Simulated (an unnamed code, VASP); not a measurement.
# SnTeS in two plane-wave programs, part 2 of 2

Aim: how closely do two programs agree when they are given the same cell, functional and k mesh? The cell is taken from a series of runs on this material, whose earlier steps may have relaxed, scaled, displaced or heated it; both programs get it as it stands.

VASP 6.6.1 and the unnamed code.

So far: The starting structure; VASP: zone-centre phonons, PBE.

### 3. The unnamed code: zone-centre phonons, PBE

Level of this step: the unnamed code beside VASP: Kohn-Sham DFT, plane waves, PBE (unnamed code).

The unnamed code runs on its PAW soft_1 files.

The same cell, functional, mesh and smearing now go to the unnamed code, which takes its cutoff from its data sets.

Input file input.yaml:

```yaml
crystal:
  lattice:
    - [3.7782385046, 0.0, 0.0]
    - [-1.8891192523, 3.2720505265, 0.0]
    - [0.0, 0.0, 30.0]
  atoms:
    - { symbol: Sn, position: [0.0, 0.0, 0.3380149914] }
    - { symbol: S, position: [0.3333333333, 0.6666666667, 0.3863727451] }
    - { symbol: Te, position: [0.6666666667, 0.3333333333, 0.2722789301] }
  periodic: [true, true, false]
kpoints:
  mp_grid: { grid: [12, 12, 1] }
hamiltonian:
  xc: pbe
  pseudopotentials: { kind: paw, paw: { folder: soft_1 } }
scf:
  occupations: { method: methfessel_paxton, width: 0.2 }
output:
  eigenvalues: true
phonons:
  method: dfpt
```

Launch:

```console
$ dft run input.yaml --threads 8 --pin off --max-ram 16384MiB --backend cpu --events-out ev --progress --plain --runs-dir out
```

Numbers of over 12 decimals in the logs are rounded to 6 here.

Output:

```text
Engine: dft, aarch64-unknown-linux-gnu
Pseudopotentials: kind: paw
Pseudopotential: Sn, paw, valence charge 14, recommended cutoff 420 eV (normal), soft_1/Sn.paw
Pseudopotential: S, paw, valence charge 6, recommended cutoff 420 eV (normal), soft_1/S.paw
Pseudopotential: Te, paw, valence charge 16, recommended cutoff 420 eV (normal), soft_1/Te.paw
Functional definition: PBE
  parameter kappa = 0.804
  parameter beta = 0.066725
  exchange = pbe_x(kappa = kappa, mu = beta*pi^2/3)
  correlation = pbe_c(beta = beta)
Crystal: 3 atoms, lattice volume = 370.878 Å³
Basis set: ecut = 420 eV, 7265 PW (Γ), exchange–correlation on 54×54×432 points (8 copies of the dense FFT grid, shifted against one another)
Bands: 22, of which v1, the nominal top of the filled ones, is band 18 counted from 1 (17 counted from 0)
Symmetry: 6 space group operations
k-points: 43 of 144 (irreducible under 2 space group operations, time reversal used)
Non-local potential: Sn, projectors of the file, l = 0: 2, l = 1: 2, l = 2: 2, l = 3: 1
Non-local potential: S, projectors of the file, l = 0: 2, l = 1: 2, l = 2: 1
Non-local potential: Te, projectors of the file, l = 0: 2, l = 1: 2, l = 2: 2, l = 3: 1
PAW form: soft (Blöchl's): semilocal exchange-correlation on the pseudo side does not see the compensation charge
PAW one-centre angular grid: Sn, 590 points (default); XC on 64 Gauss nodes
PAW one-centre angular grid: S, 110 points (default); XC on 64 Gauss nodes
PAW one-centre angular grid: Te, 590 points (default); XC on 64 Gauss nodes
Initial density: superposition of atomic densities (neutral atoms: chi_scale 0, normalization atom)
Initial wavefunctions: pseudopotential atomic-orbital guess
Functional: x = pbe(κ = 0.804, μ = 0.219515), c = pbe(β = 0.066725)
SCF iter   1: F=—  HF=-13907.105240 eV  |F-HF|=—  |Δ(HF+E_count)|=         —  Δρ=1.37e-2  dr2=1.55e0  ethr=3.10e-3  ⟨swp⟩=14.7  Hψ=7834  notcnv=0
preconditioner: auto → LDOS  [metal: Δε(μ)=0.124 eV  Ē_g=8.932 eV  σ=0.200 eV  W_gap=0.50  n_scr=16 (ndim 8)  ℏωp=7.7 eV  f_vac=0.748  D(μ)=1.09/eV (n_scr^D=6)  β→1.0]
SCF iter   2: F=—  HF=-13906.921971 eV  |F-HF|=—  |Δ(HF+E_count)|=   1.83e-1  S|Δr|=    0.00e0  Δρ=8.51e-3  dr2=9.50e-1  ethr=3.10e-3  ⟨swp⟩=5.0  Hψ=2593  notcnv=0
SCF iter   3: F=—  HF=-13906.792513 eV  |F-HF|=—  |Δ(HF+E_count)|=   1.29e-1  S|Δr|=    0.00e0  Δρ=1.34e-3  dr2=1.65e-2  ethr=2.64e-3  ⟨swp⟩=2.8  Hψ=1623  notcnv=0
SCF iter   4: F=—  HF=-13906.795151 eV  |F-HF|=—  |Δ(HF+E_count)|=   2.64e-3  S|Δr|=    0.00e0  Δρ=6.87e-4  dr2=4.28e-3  ethr=4.59e-5  ⟨swp⟩=3.3  Hψ=1994  notcnv=0
SCF iter   5: F=—  HF=-13906.794172 eV  |F-HF|=—  |Δ(HF+E_count)|=   9.79e-4  S|Δr|=    0.00e0  Δρ=1.30e-4  dr2=1.67e-4  ethr=1.19e-5  ⟨swp⟩=2.7  Hψ=1674  notcnv=0
SCF iter   6: F=—  HF=-13906.794218 eV  |F-HF|=—  |Δ(HF+E_count)|=   4.59e-5  S|Δr|=    0.00e0  Δρ=3.64e-5  dr2=2.13e-5  ethr=4.63e-7  ⟨swp⟩=3.2  Hψ=1744  notcnv=0
SCF iter   7: F=—  HF=-13906.794220 eV  |F-HF|=—  |Δ(HF+E_count)|=   1.89e-6  S|Δr|=    0.00e0  Δρ=1.11e-5  dr2=8.78e-7  ethr=5.91e-8  ⟨swp⟩=3.2  Hψ=1501  notcnv=0
SCF iter   8: F=—  HF=-13906.794270 eV  |F-HF|=—  |Δ(HF+E_count)|=   4.99e-5  S|Δr|=    0.00e0  Δρ=4.04e-6  dr2=1.01e-7  ethr=2.44e-9  ⟨swp⟩=3.7  Hψ=2323  notcnv=0
SCF iter   9: F=—  HF=-13906.794270 eV  |F-HF|=—  |Δ(HF+E_count)|=   6.35e-8  S|Δr|=    0.00e0  Δρ=1.00e-6  dr2=3.57e-9  ethr=2.81e-10  ⟨swp⟩=2.7  Hψ=1887  notcnv=0
SCF iter  10: F=—  HF=-13906.794270 eV  |F-HF|=—  |Δ(HF+E_count)|=   3.24e-8  S|Δr|=    0.00e0  Δρ=2.38e-7  dr2=2.43e-10  ethr=9.91e-12  ⟨swp⟩=3.3  Hψ=2129  notcnv=0
SCF iter  11: F=-13906.794270 eV  HF=-13906.794270 eV  |F-HF|=2.98e-10  |Δ(HF+E_count)|=   5.04e-9  S|Δr|=    0.00e0  Δρ=4.19e-8  dr2=6.40e-12  ethr=1.00e-12  ⟨swp⟩=13.3  Hψ=8733  notcnv=0
SCF 1 converged in 11 iterations: F = -13906.794270 eV  dr2 = 6.40e-12
  greatest PAW one-centre occupation: 0.998 electrons in one spin orbital (limit 2), on the Te atom at site 2 (counted from 0), in its partial waves of l = 2
DFPT response loops at Γ: preconditioner auto → none (partly filled bands, converged f_vac=0.754); β = 0.50; Broyden in place of MSR1
SCF converged after 11 iterations
Stability not checked: this state was not tested for a lower state beside it, because cold or Methfessel-Paxton smearing, or corrected tetrahedra, fill the levels in a way that the test cannot read (fill_not_monotonic; see scf.lower_state_search)
Free energy (F): -13906.794270 eV
Harris-Foulkes:  -13906.794270 eV  (|F-HF|=2.98e-10)
Internal energy: -13906.795934 eV  (E = F + TS)
E sigma→0 (E₀):  -13906.794686 eV
Entropy (-TS):   0.001664 eV (0.555 meV/atom)
Fermi energy:    -4.949658 eV
--- Per-component energies (eV) ---
  E_band       = -853.717593
  E_kinetic    = 444.968108
  E_local      = -58694.760799  (includes V_loc(G=0)·N_el)
  E_nonlocal   = 245.429802
  E_hartree    = 29072.263211
  E_xc         = -336.021137
  E_vxc        = -263.317878  (∫ρ·V_xc dr)
  E_paw        = -9650.275679  (= ΣΔE_a)
  E_vpaw       = -730.563524  (= ΣTr[D̂ρ^β])
  E_aug_tail   = 0.000388  (compensation charges beyond the density's cutoff)
  E_ewald      = 25011.600171
  E_smearing   = 0.001664  (= −TS)
  E_closure    = -0.000000  (closes the sum)
  Σ components = -13906.794270   (vs F -13906.794270, Δ=0.00e0)
--- Band table (eV; the first three rows and the last of 43) ---
  k-point 0: bands = [... 14 lower, -6.8834, -6.8834, -4.5014, -4.5014, -4.3953, -1.8675, -1.1626, -1.1626]
  k-point 1: bands = [... 14 lower, -7.3004, -6.9846, -5.2026, -4.6137, -4.0349, -1.6484 (-1.6484°), -1.3006, -1.0089]
  k-point 2: bands = [... 14 lower, -7.2622, -7.2413, -6.3516, -4.8800, -3.7657, -1.9629 (-1.9629°), -0.8025, -0.6858]
  k-point 42: bands = [... 14 lower, -9.2014, -8.2598, -7.2515, -6.4668, -4.3183, -1.6007, -0.9197, -0.1488]
  ° read free of the cell's end (the report's vacuum.weakly_bound_levels)
--- Phonons (Γ-DFPT): 6 representative perturbations + reference, on 43 of 144 k-points (Σ response iterations 27) ---
  k mesh reduced under 2 symmetry operations, with k and −k counted as one. Each operation leaves every solved perturbation unchanged. A smaller set is not used because it would not reduce the number of displacements times k-points to solve
  ASR residual: 1.004e-4 → 0.000e0 eV/Å²; symmetrization residual: 3.027e-5 eV/Å²
  ASR residual per site (eV/Å²): 1.00e-4 2.07e-5 6.66e-6
  Γ frequencies (cm⁻¹): 0.00 0.00 0.00 80.01 80.01 137.92 178.45 178.45 301.70
  non-analytic LO–TO correction: not included (Born effective charges unavailable; polar crystals: no LO–TO splitting at Γ)
```

It took 80 s on 8 threads of Arm Neoverse N1, shared host; peak memory 1.8 GiB.

### 4. Side by side

Known differences besides the potentials themselves: the unnamed code cuts the interaction across the vacuum, VASP repeats the sheet without a dipole correction; the data sets hold 36 valence electrons in the unnamed code (on its PAW soft_1 files) and 26 in VASP; the cutoff is 420 eV in the unnamed code and 500 eV in VASP. Total energies have different zeros and are not compared.

Both answers:

| quantity | unnamed code | VASP | difference |
| --- | --- | --- | --- |
| optical mode 1 to 2 (cm⁻¹) | 80.0 | 80.2 | -0.19 % |
| optical mode 3 (cm⁻¹) | 137.9 | 138.5 | -0.39 % |
| optical mode 4 to 5 (cm⁻¹) | 178.4 | 176.9 | +0.90 % |
| optical mode 6 (cm⁻¹) | 301.7 | 302.0 | -0.08 % |

Modes are paired by rising frequency, not by their patterns, so a pair may set unlike modes beside each other; they are those without the splitting of longitudinal modes. Where the cell holds vacuum, a pressure given here is an average over it and none of the material.

### 5. Outcome

| Property | Result |
| --- | --- |
| r.m.s. difference of the optical zone-centre modes, each program's sorted by frequency (zone-centre phonons, PBE) | 0.95 cm⁻¹ |
| difference in optical mode 4 to 5 (zone-centre phonons, PBE) | +0.9 % |

What this shows: The r.m.s. difference of the optical zone-centre modes, each program's sorted by frequency is 0.95 cm⁻¹ (zone-centre phonons, PBE). The data sets hold unlike numbers of valence electrons (36 in the unnamed code and 26 in VASP), so part of the differences may come from the potentials. Among the rows given in per cent, the largest difference of the zone-centre phonons, PBE pair is in optical mode 4 to 5, +0.9 %. How closely two codes agree says nothing of how well the functional describes the real material.

[Lines on the potential files, build, host, timing and source positions are cut from VASP's logs without a mark.]

[Logs are printed without paths, hosts, clocks, repeated set-up lines and the standing remarks that a program may print on its own settings, such as how far it seeks lower states.]

[Hosts, paths, dates, database ids (printed as entryN), source tags and the programs' standing remarks are cut or masked in the printed files.]

[VASP runs that did not converge can be left out without a line of their own.]
